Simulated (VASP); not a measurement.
Output of a VASP run:

### OSZICAR
```
       N       E                     dE             d eps       ncg     rms          rms(c)
DAV:   1     0.281435748548E+03    0.28144E+03   -0.17113E+04   460   0.252E+03
DAV:   2     0.107808067806E+02   -0.27065E+03   -0.26398E+03   460   0.401E+02
DAV:   3    -0.218320023777E+02   -0.32613E+02   -0.31851E+02   682   0.169E+02
DAV:   4    -0.229739865810E+02   -0.11420E+01   -0.11402E+01   646   0.346E+01
DAV:   5    -0.229837193804E+02   -0.97328E-02   -0.97307E-02   691   0.313E+00    0.155E+01
DAV:   6    -0.206897299534E+02    0.22940E+01   -0.50434E+01   616   0.153E+02    0.100E+01
DAV:   7    -0.183934733013E+02    0.22963E+01   -0.10972E+01   530   0.847E+01    0.271E+00
DAV:   8    -0.184318183630E+02   -0.38345E-01   -0.93317E-01   625   0.746E+00    0.147E+00
DAV:   9    -0.184063995649E+02    0.25419E-01   -0.49758E-02   648   0.321E+00    0.349E-01
DAV:  10    -0.184050928844E+02    0.13067E-02   -0.15075E-02   608   0.212E+00    0.154E-01
DAV:  11    -0.184048577517E+02    0.23513E-03   -0.36313E-03   730   0.908E-01    0.670E-02
DAV:  12    -0.184047433771E+02    0.11437E-03   -0.88829E-04   763   0.313E-01    0.236E-02
DAV:  13    -0.184047411848E+02    0.21923E-05   -0.70416E-05   665   0.111E-01    0.796E-03
DAV:  14    -0.184047416646E+02   -0.47983E-06   -0.62549E-06   478   0.209E-02
   1 F= -.18404742E+02 E0= -.18404742E+02  d E =-.101125E-15
```

**OUTCAR**
```
------------------------ aborting loop because EDIFF is reached ----------------------------------------
  FORCE on cell =-STRESS in cart. coord.  units (eV):
  Direction    XX          YY          ZZ          XY          YZ          ZX
  --------------------------------------------------------------------------------------
  Total        0.0130842      0.0130842      0.0130842      0.0000000     -0.0000000      0.0000000
  in kB        0.3731285      0.3731285      0.3731285      0.0000000     -0.0000000      0.0000000
  external PRESSURE =       0.3731285 kB  Pullay stress =       0.0000000 kB
  volume of cell :       56.18
      direct lattice vectors                 reciprocal lattice vectors
     3.830013659  0.000000000  0.000000000     0.261095675  0.000000000  0.000000000
     0.000000000  3.830013659  0.000000000     0.000000000  0.261095675  0.000000000
     0.000000000  0.000000000  3.830013659     0.000000000  0.000000000  0.261095675
  FREE ENERGIE OF THE ION-ELECTRON SYSTEM (eV)
  ---------------------------------------------------
  free  energy   TOTEN  =       -18.4047416646 eV

  energy  without entropy=      -18.4047416646  energy(sigma->0) =      -18.40474166
```
(Selected blocks of OUTCAR.)

File POSCAR:
```
Cu3N
1
    3.8300136592     0.0000000000    -0.0000000000
    0.0000000000     3.8300136592     0.0000000000
    0.0000000000     0.0000000000     3.8300136592
Cu N
3 1
Direct
  0.0000000000   0.0000000000   0.5000000000
  0.5000000000   0.0000000000   0.0000000000
  0.0000000000   0.5000000000   0.0000000000
  0.0000000000   0.0000000000   0.0000000000
```

**Question.** Reconstruct the remaining input files.

**Answer.** One answer among several that fit: the input of the run itself, PBE GGA, plane waves, VASP's PBE PAW potentials (set 64).

### INCAR
```
ALGO = Normal
LWAVE = .False.
PREC = Accurate
SYSTEM = Cu3N
NELM = 100   ! most electronic steps
LASPH = .True.   ! aspherical one-centre terms
GGA = PE   ! PBE
SIGMA = 0.05   ! width (eV)
LCHARG = .True.
EDIFF = 1E-6   ! SCF stop (eV)
ISMEAR = 0   ! Gaussian
LREAL = .False.   ! projection in real space or not
LMAXMIX = 4   ! l cut-off of mixed one-centre charges
ENCUT = 500   ! plane-wave cut-off (eV)
```

### KPOINTS
```
Automatic mesh
0
Gamma
5 5 5
0 0 0
```

POTCAR, in this order: Cu N (PBE.64 set). Program: vasp_std.

The structure comes from a computed database's Cu3N entry (Pm-3m); how it stands against other phases isn't given here. It was relaxed first.
